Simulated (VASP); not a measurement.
These are PBE GGA with D4 dispersion, VASP's PBE PAW potentials (set 64) (plane waves; VASP) values and carry that method's errors.

The input files of a VASP run:

INCAR:
```
LMAXMIX = 4   # l cut-off of mixed one-centre charges
LWAVE = .False.
ALGO = Normal
LORBIT = 11   # lm-projected
GGA = PE
NELM = 100   # most electronic steps
SYSTEM = TiSe2
ISIF = 2   # forces and stress, cell fixed
LREAL = .False.
PREC = Accurate
ISMEAR = -5   # tetrahedra, Bloechl
EDIFF = 1E-7   # SCF stop (eV)
LCHARG = .True.
LASPH = .True.
LEFG = .True.
ENCUT = 520   # plane-wave cut-off (eV)
NEDOS = 601   # DOS grid
IVDW = 13   # D4
```

File POSCAR:
```
TiSe2
1
    1.7525432569    -3.0354940319     0.0000000000
    1.7525432569     3.0354940319    -0.0000000000
   -0.0000000000     0.0000000000     5.9336565545
Ti Se
1 2
Direct
  0.0000000000   0.0000000000   0.0000000000
  0.3333330000   0.6666670000   0.2608587040
  0.6666670000   0.3333330000   0.7391412960
```

File KPOINTS:
```
Regular mesh
0
Gamma
  11 11 6
0 0 0
```

POTCAR, in this order: Ti_sv Se (PBE.64 set). Program: vasp_std.

The resulting files:

File OSZICAR:
```
       N       E                     dE             d eps       ncg     rms          rms(c)
DAV:   1     0.201475557202E+03    0.20148E+03   -0.11677E+04  2688   0.148E+03
DAV:   2    -0.226816255373E+00   -0.20170E+03   -0.20025E+03  2936   0.372E+02
DAV:   3    -0.205603914100E+02   -0.20334E+02   -0.20238E+02  4296   0.104E+02
DAV:   4    -0.210893816093E+02   -0.52899E+00   -0.52878E+00  3224   0.174E+01
DAV:   5    -0.211132956345E+02   -0.23914E-01   -0.23913E-01  4336   0.307E+00    0.126E+01
DAV:   6    -0.198401062910E+02    0.12732E+01   -0.46927E+01  3648   0.488E+01    0.114E+01
DAV:   7    -0.184469579586E+02    0.13931E+01   -0.30542E+01  3808   0.356E+01    0.499E+00
DAV:   8    -0.182144467700E+02    0.23251E+00   -0.42615E+00  3384   0.151E+01    0.220E+00
DAV:   9    -0.181529970510E+02    0.61450E-01   -0.53066E-01  3424   0.531E+00    0.397E-01
DAV:  10    -0.181539823819E+02   -0.98533E-03   -0.17667E-02  2968   0.114E+00    0.245E-01
DAV:  11    -0.181555785465E+02   -0.15962E-02   -0.22335E-02  4032   0.952E-01    0.217E-01
DAV:  12    -0.181541836975E+02    0.13948E-02   -0.50756E-03  3792   0.462E-01    0.421E-02
DAV:  13    -0.181542277157E+02   -0.44018E-04   -0.67133E-05  2936   0.771E-02    0.284E-02
DAV:  14    -0.181541292454E+02    0.98470E-04   -0.91165E-05  4224   0.629E-02    0.462E-03
DAV:  15    -0.181541255866E+02    0.36588E-05   -0.19614E-06  2792   0.108E-02    0.219E-03
DAV:  16    -0.181541209487E+02    0.46379E-05   -0.53714E-07  3128   0.402E-03    0.106E-03
DAV:  17    -0.181541220696E+02   -0.11209E-05   -0.52114E-08  1592   0.152E-03    0.566E-04
DAV:  18    -0.181541223150E+02   -0.24541E-06   -0.79487E-09  1616   0.653E-04    0.257E-04
DAV:  19    -0.181541226341E+02   -0.31903E-06   -0.38592E-09  1488   0.470E-04    0.120E-04
DAV:  20    -0.181541226833E+02   -0.49251E-07   -0.11925E-09  1472   0.239E-04
   1 F= -.19211074E+02 E0= -.19211074E+02  d E =0.000000E+00
```

**OUTCAR**
```
------------------------ aborting loop because EDIFF is reached ----------------------------------------
  Edisp (eV):   -1.05695
  FORCE on cell =-STRESS in cart. coord.  units (eV):
  Direction    XX          YY          ZZ          XY          YZ          ZX
  --------------------------------------------------------------------------------------
  Total       0.00528     0.00528     0.05863     0.00000     0.00000     0.00000
  in kB       0.13394     0.13394     1.48786     0.00000     0.00000     0.00000
  external pressure =        0.59 kB  Pullay stress =        0.00 kB
  volume of cell :       63.13
      direct lattice vectors                 reciprocal lattice vectors
     1.752543257 -3.035494032  0.000000000     0.285299663 -0.164717833  0.000000000
     1.752543257  3.035494032  0.000000000     0.285299663  0.164717833  0.000000000
     0.000000000  0.000000000  5.933656554     0.000000000  0.000000000  0.168530145
  FREE ENERGIE OF THE ION-ELECTRON SYSTEM (eV)
  ---------------------------------------------------
  free  energy   TOTEN  =       -19.2110735480 eV

  energy  without entropy=      -19.2110735480  energy(sigma->0) =      -19.21107355

 total charge

# of ion       s       p       d       tot
------------------------------------------
    1        2.181   6.163   1.842  10.186
    2        1.474   2.358   0.037   3.869
    3        1.474   2.358   0.037   3.869
--------------------------------------------------
tot          5.129  10.880   1.916  17.924

 Electric field gradients after diagonalization (V/A^2)
 (convention: |V_zz| > |V_xx| > |V_yy|)
----------------------------------------------------------------------
 ion       V_xx      V_yy      V_zz     asymmetry (V_yy - V_xx)/ V_zz
----------------------------------------------------------------------
   1      12.476    12.474   -24.950       0.000
   2      11.134    11.133   -22.267       0.000
   3      11.134    11.133   -22.267       0.000
```
(Selected blocks of OUTCAR.)

OUTCAR:
```
 val. band max:        5.4611582909   @ k =   0.0000   0.0000   0.3333

 cond. band min:       5.0852153843   @ k =   0.4545   0.0000   0.3333


 Fermi energy:         5.1318031504

 k-point     1 :       0.0000    0.0000    0.0000
  band No.  band energies     occupation
      1     -52.4770      2.00000
      2     -28.7071      2.00000
      3     -28.6916      2.00000
      4     -28.6916      2.00000
      5      -8.9693      2.00000
      6      -7.4555      2.00000
      7      -0.4112      2.00000
      8       2.8459      2.00000
      9       2.8459      2.00000
     10       5.3852      1.64239
     11       5.5851     -0.08689
     12       5.5851     -0.23730
     13       5.6686      0.00000
     14       5.6686      0.00000
     15       5.6980      0.00000
     16       8.4034      0.00000

 k-point     2 :       0.0909    0.0000    0.0000
  band No.  band energies     occupation
      1     -52.4764      2.00000
      2     -28.7054      2.00000
      3     -28.6992      2.00000
      4     -28.6933      2.00000
      5      -8.8768      2.00000
      6      -7.4232      2.00000
      7      -0.2884      2.00000
      8       2.6289      2.00000
      9       2.8701      2.00000
     10       4.6394      2.00494
     11       5.0294      1.79422
     12       5.3237      0.44214
     13       5.6222      0.00000
     14       6.0792      0.00000
     15       6.1395      0.00000
     16       8.1826      0.00000

 k-point     3 :       0.1818    0.0000    0.0000
  band No.  band energies     occupation
      1     -52.4746      2.00000
      2     -28.7199      2.00000
      3     -28.7009      2.00000
      4     -28.6980      2.00000
      5      -8.6122      2.00000
      6      -7.3364      2.00000
      7       0.0674      2.00000
      8       2.1371      2.00000
      9       2.9225      2.00000
     10       3.2604      2.00000
     11       4.4772      2.00000
     12       4.8896      2.02301
     13       5.5045      0.00000
...
```

For a metal the tetrahedron method with Blöchl corrections gives inexact stress and forces.

The compound is TiSe2 in the 1T layered structure. It was relaxed first.
